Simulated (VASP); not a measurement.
# C2H2 on Si(100), buckled dimers

Wanted: the adsorption energy and geometry of C2H2 on Si(100), buckled dimers. The molecule starts over a dimer site, flat.

Program: VASP 6.6.1. Level of theory: PBE with D3(BJ); plane waves and PAW (Si, H), in the first sound run; inputs show where later runs differ. Results are calculated unless marked as measured.

## Step 1: The starting structure

The cell holds 32 atoms: 24 Si and 8 H. Cell: a = 7.707 Å, b = 7.707 Å, c = 24.765 Å, α = 90.0°, β = 90.0°, γ = 90.0°. It derives from Si. six layers of Si with buckled dimers on top and H below. Vacuum lies along c.

## Step 2: Surface relaxation

The free atoms relax, while those held by selective dynamics keep their cut positions.

Input file INCAR:

```
SYSTEM = Si3H
PREC = Normal
ENCUT = 400
EDIFF = 1E-05
NELM = 120
ISMEAR = 0
SIGMA = 0.05
LREAL = Auto
ALGO = Fast
GGA = PE
IVDW = 12
NBANDS = 80
LORBIT = 11
LWAVE = .FALSE.
LCHARG = .FALSE.
KPAR = 4
NCORE = 2
LASPH = .TRUE.
IBRION = 2
NSW = 40
ISIF = 2
EDIFFG = -0.03
POTIM = 0.4
MAXMIX = 40
IDIPOL = 3
LDIPOL = .TRUE.
DIPOL = 0.5 0.5 0.436
```

Input file POSCAR:

```
Si3H
1.0
    7.7074639149      0.0000000000      0.0000000000
    0.0000000000      7.7074639149      0.0000000000
    0.0000000000      0.0000000000     24.7652700000
Si H
24 8
Selective dynamics
Direct
    0.0000000000      0.0000000000      0.3433344400  F F F
    0.5000000000      0.0000000000      0.3433344400  F F F
    0.0000000000      0.5000000000      0.3433344400  F F F
    0.5000000000      0.5000000000      0.3433344400  F F F
    0.2500000000      0.0000000000      0.3983510000  F F F
    0.7500000000      0.0000000000      0.3983510000  F F F
    0.2500000000      0.5000000000      0.3983510000  F F F
    0.7500000000      0.5000000000      0.3983510000  F F F
    0.2500000000      0.2500000000      0.4533675600  T T T
    0.7500000000      0.2500000000      0.4533675600  T T T
    0.2500000000      0.7500000000      0.4533675600  T T T
    0.7500000000      0.7500000000      0.4533675600  T T T
    0.0000000000      0.2500000000      0.5083841200  T T T
    0.5000000000      0.2500000000      0.5083841200  T T T
    0.0000000000      0.7500000000      0.5083841200  T T T
    0.5000000000      0.7500000000      0.5083841200  T T T
    0.0000000000      0.0000000000      0.5634006800  T T T
    0.5000000000      0.0000000000      0.5634006800  T T T
    0.0000000000      0.5000000000      0.5634006800  T T T
    0.5000000000      0.5000000000      0.5634006800  T T T
    0.2500000000      0.0973082700      0.6305309800  T T T
    0.7500000000      0.0973082700      0.6022655900  T T T
    0.2500000000      0.4026917300      0.6022655900  T T T
    0.7500000000      0.4026917300      0.6305309800  T T T
    0.0000000000      0.1430561400      0.3028434600  F F F
    0.0000000000      0.8569438600      0.3028434600  F F F
    0.5000000000      0.1430561400      0.3028434600  F F F
    0.5000000000      0.8569438600      0.3028434600  F F F
    0.0000000000      0.6430561400      0.3028434600  F F F
    0.0000000000      0.3569438600      0.3028434600  F F F
    0.5000000000      0.6430561400      0.3028434600  F F F
    0.5000000000      0.3569438600      0.3028434600  F F F
```

Input file KPOINTS:

```
Automatic mesh
0
Gamma
3 3 1
0 0 0
```

Potentials, in the order of the species: Si and H (PBE family, release 64).

Started as:

```
$ mpirun -np 8 vasp_std
```

Output:

```text
[banner, memory and clock lines left out]
running    8 mpi-ranks, on    1 nodes
 distrk:  each k-point on    2 cores,    4 groups
 distr:  one band on    2 cores,    1 groups

 POSCAR found type information on POSCAR SiH
 POSCAR found :  2 types and      32 ions
 LDA part: xc-table for (Slater+PW92), standard interpolation
 POSCAR, INCAR and KPOINTS ok, starting setup
 FFT: planning ... GRIDC
 FFT: planning ... GRID_SOFT
 FFT: planning ... GRID
 WAVECAR not read
 entering main loop
       N       E                     dE             d eps       ncg     rms          rms(c)
DAV:   1     0.432263761858E+03    0.43226E+03   -0.28857E+04   640   0.769E+02
DAV:   2    -0.103104896456E+03   -0.53537E+03   -0.51612E+03   896   0.162E+02
DAV:   3    -0.153002336212E+03   -0.49897E+02   -0.49140E+02   760   0.490E+01
DAV:   4    -0.154705169959E+03   -0.17028E+01   -0.16958E+01   920   0.107E+01
DAV:   5    -0.154769201539E+03   -0.64032E-01   -0.63992E-01   936   0.201E+00    0.189E+01
RMM:   6    -0.150900960072E+03    0.38682E+01   -0.27368E+00   641   0.304E+00    0.110E+01
RMM:   7    -0.149468197473E+03    0.14328E+01   -0.45082E+00   642   0.441E+00    0.162E+00
RMM:   8    -0.149435183242E+03    0.33014E-01   -0.50723E-01   661   0.191E+00    0.955E-01
RMM:   9    -0.149406228165E+03    0.28955E-01   -0.17346E-01   665   0.101E+00    0.330E-01
RMM:  10    -0.149406272058E+03   -0.43893E-04   -0.43051E-02   742   0.501E-01    0.304E-01
RMM:  11    -0.149405781689E+03    0.49037E-03   -0.68933E-03   679   0.235E-01    0.134E-01
RMM:  12    -0.149405373440E+03    0.40825E-03   -0.53210E-03   658   0.172E-01    0.557E-02
RMM:  13    -0.149407336173E+03   -0.19627E-02   -0.17098E-03   702   0.102E-01    0.298E-02
RMM:  14    -0.149408735119E+03   -0.13989E-02   -0.63229E-04   651   0.599E-02    0.226E-02
RMM:  15    -0.149409641220E+03   -0.90610E-03   -0.29813E-04   625   0.393E-02    0.127E-02
RMM:  16    -0.149410099439E+03   -0.45822E-03   -0.10445E-04   570   0.249E-02    0.722E-03
RMM:  17    -0.149410360972E+03   -0.26153E-03   -0.40520E-05   505   0.159E-02    0.455E-03
RMM:  18    -0.149410463710E+03   -0.10274E-03   -0.19849E-05   465   0.101E-02    0.424E-03
RMM:  19    -0.149410618000E+03   -0.15429E-03   -0.15704E-05   455   0.828E-03    0.211E-03
RMM:  20    -0.149410643838E+03   -0.25838E-04   -0.45062E-06   407   0.478E-03    0.146E-03
RMM:  21    -0.149410689415E+03   -0.45577E-04   -0.32792E-06   382   0.369E-03    0.708E-04
RMM:  22    -0.149410708128E+03   -0.18713E-04   -0.14399E-06   333   0.266E-03    0.362E-04
RMM:  23    -0.149410714791E+03   -0.66631E-05   -0.52357E-07   259   0.205E-03
   1 F= -.15565940E+03 E0= -.15565890E+03  d E =-.155659E+03
 curvature:   0.00 expect dE= 0.000E+00 dE for cont linesearch  0.000E+00
 trial: gam= 0.00000 g(F)=  0.451E+00 g(S)=  0.000E+00 ort = 0.000E+00 (trialstep = 0.100E+01)
 search vector abs. value=  0.451E+00
 bond charge predicted
       N       E                     dE             d eps       ncg     rms          rms(c)
DAV:   1    -0.149828660945E+03   -0.41795E+00   -0.40128E+00   704   0.455E+00    0.923E-01
RMM:   2    -0.149836048392E+03   -0.73874E-02   -0.21620E-01   646   0.130E+00    0.345E-01
RMM:   3    -0.149841223581E+03   -0.51752E-02   -0.44853E-02   672   0.659E-01    0.170E-01
RMM:   4    -0.149842381722E+03   -0.11581E-02   -0.11262E-02   725   0.327E-01    0.119E-01
RMM:   5    -0.149842705411E+03   -0.32369E-03   -0.17914E-03   681   0.133E-01    0.294E-02
RMM:   6    -0.149842809353E+03   -0.10394E-03   -0.70404E-04   759   0.700E-02    0.153E-02
RMM:   7    -0.149842841466E+03   -0.32113E-04   -0.55680E-05   545   0.204E-02    0.993E-03
RMM:   8    -0.149842866879E+03   -0.25413E-04   -0.12535E-05   440   0.972E-03    0.406E-03
RMM:   9    -0.149842880749E+03   -0.13869E-04   -0.56318E-06   438   0.647E-03    0.191E-03
RMM:  10    -0.149842895910E+03   -0.15161E-04   -0.34548E-06   428   0.469E-03    0.107E-03
RMM:  11    -0.149842901992E+03   -0.60826E-05   -0.10882E-06   330   0.320E-03
   2 F= -.15606344E+03 E0= -.15606330E+03  d E =-.404044E+00
[... from here on, the cycles between the ionic steps are left out ...]
   3 F= -.15645208E+03 E0= -.15645190E+03  d E =-.792681E+00
   4 F= -.15648929E+03 E0= -.15648908E+03  d E =-.829898E+00
   5 F= -.15649297E+03 E0= -.15649276E+03  d E =-.833573E+00
   6 F= -.15661003E+03 E0= -.15660977E+03  d E =-.117064E+00
   7 F= -.15664221E+03 E0= -.15664196E+03  d E =-.149245E+00
   8 F= -.15670178E+03 E0= -.15670150E+03  d E =-.595648E-01
   9 F= -.15671344E+03 E0= -.15671311E+03  d E =-.712214E-01
  10 F= -.15673492E+03 E0= -.15673480E+03  d E =-.214796E-01
  11 F= -.15674240E+03 E0= -.15674238E+03  d E =-.289662E-01
  12 F= -.15674268E+03 E0= -.15674264E+03  d E =-.292413E-01
  13 F= -.15674946E+03 E0= -.15674945E+03  d E =-.678362E-02
  14 F= -.15674958E+03 E0= -.15674958E+03  d E =-.690727E-02
  15 F= -.15675335E+03 E0= -.15675334E+03  d E =-.376376E-02
  16 F= -.15675338E+03 E0= -.15675338E+03  d E =-.379791E-02
  17 F= -.15675495E+03 E0= -.15675494E+03  d E =-.156265E-02
  18 F= -.15675562E+03 E0= -.15675560E+03  d E =-.223324E-02
 curvature:  -4.25 expect dE=-0.253E-02 dE for cont linesearch -0.750E-06
 trial: gam= 0.75015 g(F)=  0.596E-03 g(S)=  0.000E+00 ort =-0.160E-04 (trialstep = 0.290E+01)
 search vector abs. value=  0.138E-02
 bond charge predicted
       N       E                     dE             d eps       ncg     rms          rms(c)
DAV:   1    -0.150537896987E+03    0.71544E-03   -0.78467E-02   672   0.677E-01    0.103E-01
RMM:   2    -0.150537793318E+03    0.10367E-03   -0.34194E-03   641   0.173E-01    0.685E-02
RMM:   3    -0.150538153365E+03   -0.36005E-03   -0.91808E-04   674   0.932E-02    0.472E-02
RMM:   4    -0.150538261912E+03   -0.10855E-03   -0.26334E-04   706   0.485E-02    0.243E-02
RMM:   5    -0.150538269018E+03   -0.71061E-05   -0.35742E-05   535   0.189E-02
  19 F= -.15675652E+03 E0= -.15675650E+03  d E =-.901938E-03
 trial-energy change:   -0.000902  1 .order   -0.000793   -0.001694    0.000108
 step:   2.7701(harm=  2.7253)  dis= 0.00275  next Energy=  -156.756520 (dE=-0.904E-03)
 reached required accuracy - stopping structural energy minimisation
```

It took 5.2 min on 8 MPI ranks of Intel Xeon 6975P-C (Granite Rapids), shared host; peak memory 3.7 GiB.

Lines that name or quote the potential files are left out of all logs, and their timing lines are given in words.

Parts of OUTCAR (step 2):

```text
ion  position               nearest neighbor table
   1  0.000  0.000  0.343-  25 1.49  26 1.49   5 2.36   6 2.36
   2  0.500  0.000  0.343-  27 1.49  28 1.49   5 2.36   6 2.36
   3  0.000  0.500  0.343-  29 1.49  30 1.49   7 2.36   8 2.36
   4  0.500  0.500  0.343-  31 1.49  32 1.49   7 2.36   8 2.36
   5  0.250  0.000  0.398-   1 2.36   2 2.36   9 2.36  11 2.36
   6  0.750  0.000  0.398-   1 2.36   2 2.36  10 2.36  12 2.36
   7  0.250  0.500  0.398-   3 2.36   4 2.36   9 2.36  11 2.36
   8  0.750  0.500  0.398-   3 2.36   4 2.36  10 2.36  12 2.36
   9  0.250  0.250  0.453-   5 2.36   7 2.36  13 2.36  14 2.36
  10  0.750  0.250  0.453-   6 2.36   8 2.36  13 2.36  14 2.36
  11  0.250  0.750  0.453-   5 2.36   7 2.36  15 2.36  16 2.36
  12  0.750  0.750  0.453-   6 2.36   8 2.36  15 2.36  16 2.36
  13  0.000  0.250  0.508-  17 2.36  19 2.36   9 2.36  10 2.36
  14  0.500  0.250  0.508-  18 2.36  20 2.36   9 2.36  10 2.36
  15  0.000  0.750  0.508-  17 2.36  19 2.36  11 2.36  12 2.36
  16  0.500  0.750  0.508-  18 2.36  20 2.36  11 2.36  12 2.36
  17  0.000  0.000  0.563-  22 2.28  15 2.36  13 2.36  21 2.65
  18  0.500  0.000  0.563-  22 2.28  16 2.36  14 2.36  21 2.65
  19  0.000  0.500  0.563-  23 2.28  15 2.36  13 2.36  24 2.65
  20  0.500  0.500  0.563-  23 2.28  16 2.36  14 2.36  24 2.65
  21  0.250  0.097  0.631-  23 2.46  18 2.65  17 2.65
  22  0.750  0.097  0.602-  17 2.28  18 2.28  24 2.46
  23  0.250  0.403  0.602-  19 2.28  20 2.28  21 2.46
  24  0.750  0.403  0.631-  22 2.46  20 2.65  19 2.65
  25  0.000  0.143  0.303-   1 1.49
  26  0.000  0.857  0.303-   1 1.49
  27  0.500  0.143  0.303-   2 1.49
  28  0.500  0.857  0.303-   2 1.49
  29  0.000  0.643  0.303-   3 1.49
  30  0.000  0.357  0.303-   3 1.49
  31  0.500  0.643  0.303-   4 1.49
  32  0.500  0.357  0.303-   4 1.49

  LATTYP: Found a simple tetragonal cell.
 ALAT       =     7.7074639149
 C/A-ratio  =     3.2131541936

 Subroutine GETGRP returns: Found  4 space group operations
 (whereof  1 operations were pure point group operations)

The static configuration has the point symmetry C_1 .
 The point group associated with its full space group is C_2v.

 Found      4 irreducible k-points:

   k-points           NKPTS =      4   k-points in BZ     NKDIM =      4   number of bands    NBANDS=     80

   dimension x,y,z NGX =    40 NGY =   40 NGZ =  126
   dimension x,y,z NGXF=    80 NGYF=   80 NGZF=  252

   ENCUT  =  400.0 eV  29.40 Ry    5.42 a.u.  12.57 12.57 40.39*2*pi/ulx,y,z

   NELECT =     104.0000    total number of electrons

 k-points in reciprocal lattice and weights: Automatic mesh
   0.00000000  0.00000000  0.00000000       0.111
   0.33333333  0.00000000  0.00000000       0.222
   0.00000000  0.33333333  0.00000000       0.222
   0.33333333  0.33333333  0.00000000       0.444

 Edisp (eV)   -6.21700

 dipolmoment           0.000000      0.000000      0.025776 electrons x Angstroem

 average (electrostatic) potential at core
       1 -89.9154       2 -89.9154       3 -89.9154       4 -89.9154       5 -90.2646
       6 -90.2849       7 -90.2849       8 -90.2646       9 -90.1887      10 -90.1887
      11 -90.5148      12 -90.5148      13 -90.3530      14 -90.3530      15 -90.5856
      16 -90.5856      17 -90.4436      18 -90.4436      19 -90.4436      20 -90.4436
      21 -90.0122      22 -90.8858      23 -90.8858      24 -90.0122      25 -37.5841
      26 -37.5022      27 -37.5841      28 -37.5022      29 -37.5022      30 -37.5841
      31 -37.5022      32 -37.5841

 E-fermi :  -1.3899

 k-point     1 :       0.0000    0.0000    0.0000
  band No.  band energies     occupation
    ...
     48      -2.1546      2.00000
     49      -2.0466      2.00000
     50      -2.0106      2.00000
     51      -1.7746      2.00000
     52      -1.7626      2.00000
     53      -1.2779      0.00153
     54      -0.4434      0.00000
     55      -0.3522      0.00000
     56      -0.2724      0.00000
     57      -0.0475      0.00000
    ...

 k-point     2 :       0.3333    0.0000    0.0000
  band No.  band energies     occupation
    ...
     48      -2.4853      2.00000
     49      -2.1303      2.00000
     50      -2.0602      2.00000
     51      -1.9437      2.00000
     52      -1.6010      2.00000
     53      -0.6569      0.00000
     54      -0.5152      0.00000
     55       0.1491      0.00000
     56       0.3327      0.00000
     57       0.5467      0.00000
    ...

 k-point     3 :       0.0000    0.3333    0.0000
  band No.  band energies     occupation
    ...
     48      -2.2780      2.00000
     49      -2.0300      2.00000
     50      -1.8490      2.00000
     51      -1.7192      2.00000
     52      -1.6661      2.00000
     53      -1.1600      0.00000
     54      -0.4319      0.00000
     55       0.1457      0.00000
     56       0.3014      0.00000
     57       0.4149      0.00000
    ...

 Edisp (eV)   -6.21825

  Total      -4.40770     5.41052    -5.51880     0.00000     0.00000     0.00000
  in kB      -4.80016     5.89228    -6.01020     0.00000     0.00000     0.00000
  external pressure =       -1.64 kB  Pullay stress =        0.00 kB

  energy-cutoff  :      400.00
  volume of cell :     1471.18
      direct lattice vectors                 reciprocal lattice vectors
     7.707463915  0.000000000  0.000000000     0.129744364  0.000000000  0.000000000
     0.000000000  7.707463915  0.000000000     0.000000000  0.129744364  0.000000000
     0.000000000  0.000000000 24.765270000     0.000000000  0.000000000  0.040379128

 POSITION                                       TOTAL-FORCE (eV/Angst)
 -----------------------------------------------------------------------------------
      0.00000      0.00000      8.50277         0.001609     -0.156462     -0.310314
      3.85373      0.00000      8.50277        -0.001609     -0.156462     -0.310314
      0.00000      3.85373      8.50277        -0.001609      0.156462     -0.310314
      3.85373      3.85373      8.50277         0.001609      0.156462     -0.310314
      1.92687      0.00000      9.86527        -0.000000     -0.464262     -0.334179
      5.78060      0.00000      9.86527         0.000000     -0.280254     -0.294938
      1.92687      3.85373      9.86527         0.000000      0.280254     -0.294938
      5.78060      3.85373      9.86527         0.000000      0.464262     -0.334179
      1.92687      1.91599     11.15018         0.000000      0.013867      0.019537
      5.78060      1.93774     11.15018         0.000000     -0.013867      0.019537
      1.92687      5.77172     11.29149         0.000000     -0.002374     -0.019771
      5.78060      5.78947     11.29149         0.000000      0.002374     -0.019771
      0.00000      1.92687     12.46191         0.000000      0.000000     -0.010827
      3.85373      1.92687     12.46191         0.000000      0.000000     -0.010827
      0.00000      5.78060     12.69944         0.000000      0.000000      0.005901
      3.85373      5.78060     12.69944         0.000000      0.000000      0.005901
      0.11444      0.09278     13.97308         0.003298     -0.008193     -0.007611
      3.73929      0.09278     13.97308        -0.003298     -0.008193     -0.007611
      7.59302      3.76095     13.97308        -0.003298      0.008193     -0.007611
      3.96817      3.76095     13.97308         0.003298      0.008193     -0.007611
      1.92687      0.62016     15.44193         0.000000      0.025288     -0.003127
      5.78060      0.97726     14.72006         0.000000     -0.003546     -0.008137
      1.92687      2.87647     14.72006         0.000000      0.003546     -0.008137
      5.78060      3.23358     15.44193         0.000000     -0.025288     -0.003127
      0.00000      1.10260      7.50000         0.005240      0.112196      0.337048
      0.00000      6.60486      7.50000        -0.010874     -0.092414      0.303648
      3.85373      1.10260      7.50000        -0.005240      0.112196      0.337048
      3.85373      6.60486      7.50000         0.010874     -0.092414      0.303648
      0.00000      4.95633      7.50000         0.010874      0.092414      0.303648
      0.00000      2.75113      7.50000        -0.005240     -0.112196      0.337048
      3.85373      4.95633      7.50000        -0.010874      0.092414      0.303648
      3.85373      2.75113      7.50000         0.005240     -0.112196      0.337048
 -----------------------------------------------------------------------------------
    total drift:                               -0.000000     -0.000000     -0.031141

  FREE ENERGIE OF THE ION-ELECTRON SYSTEM (eV)
  ---------------------------------------------------
  free  energy   TOTEN  =      -156.7565177996 eV

  energy  without entropy=     -156.7564741770  energy(sigma->0) =     -156.75649599

 reached required accuracy - stopping structural energy minimisation

 vacuum level on the upper side and lower side of the slab         3.590         3.498

 total charge
# of ion       s       p       d       tot
------------------------------------------
    1        0.744   0.996   0.000   1.740
    2        0.744   0.996   0.000   1.740
    3        0.744   0.996   0.000   1.740
    4        0.744   0.996   0.000   1.740
    5        0.745   0.949   0.000   1.694
    6        0.745   0.947   0.000   1.692
    7        0.745   0.947   0.000   1.692
    8        0.745   0.949   0.000   1.694
    9        0.754   0.967   0.000   1.721
   10        0.754   0.967   0.000   1.721
   11        0.749   0.907   0.000   1.657
   12        0.749   0.907   0.000   1.657
   13        0.763   0.918   0.000   1.682
   14        0.763   0.918   0.000   1.682
   15        0.749   0.903   0.000   1.653
   16        0.749   0.903   0.000   1.653
   17        0.757   0.904   0.000   1.662
   18        0.757   0.904   0.000   1.662
   19        0.757   0.904   0.000   1.662
   20        0.757   0.904   0.000   1.662
   21        0.824   0.810   0.000   1.635
   22        0.812   0.812   0.000   1.624
   23        0.812   0.812   0.000   1.624
   24        0.824   0.810   0.000   1.635
   25        0.569   0.016   0.000   0.585
   26        0.570   0.016   0.000   0.586
   27        0.569   0.016   0.000   0.585
   28        0.570   0.016   0.000   0.586
   29        0.570   0.016   0.000   0.586
   30        0.569   0.016   0.000   0.585
   31        0.570   0.016   0.000   0.586
   32        0.569   0.016   0.000   0.585
--------------------------------------------------
tot         22.847  22.156   0.000  45.004

[... 1 further part left out ...]
```

The gap is read on the k-mesh alone, so it is an upper bound where the band edges lie off the mesh. The run keeps the 4 symmetry operations of its start, so it cannot find a distortion of lower symmetry.

[end of part 1 of 10]

[Lines on the potential files, build, host, timing and source positions are cut from VASP's logs without a mark.]

[Logs are printed without paths, hosts, clocks, repeated set-up lines and the standing remarks that a program may print on its own settings, such as how far it seeks lower states.]

[Hosts, paths, dates, database ids (printed as entryN), source tags and the programs' standing remarks are cut or masked in the printed files.]

[Runs that stopped without an error message from VASP are left out.]

[In band tables of VASP the shares of atoms and orbitals are scaled to a sum of 1 inside the atoms' spheres.]
